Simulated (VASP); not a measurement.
```xyz
6
Lattice="3.1186 0.0000 0.0000 -1.5593 2.7008 0.0000 0.0000 0.0000 11.7365" Properties=species:S:1:pos:R:3 pbc="T T T"
V      1.5593     0.9003     8.8024
V      0.0000     1.8006     2.9341
S      0.0000     1.8006    10.2790
S      1.5593     0.9003     1.4575
S      1.5593     0.9003     4.4108
S      0.0000     1.8006     7.3258
```

Level of theory: PBEsol GGA, VASP's PBE PAW potentials (set 64) (plane waves; VASP). Run with 400 eV cut-off, Gaussian smearing of 0.050 eV, potentials V_sv S.

The run has a spin-polarised start. Without a dispersion term in the relaxation, distances and binding between the weakly bound layers, chains or molecules are unreliable, and so is what depends on them. Other spin orders were not tried in this run.

**Question.** Estimate the cell moment, band gap (along the path) with the smallest direct gap where there is one.

**Answer.** 
| Item | Value |
|---|---|
| band gap (along the path) | none (metal, semimetal or under 0.01 eV) |
| cell moment | 0.00 μB |

The structure comes from a computed database's VS2 entry (P6_3/mmc); how it stands against other phases isn't given here. It was relaxed first, which changed the volume by -11 %.
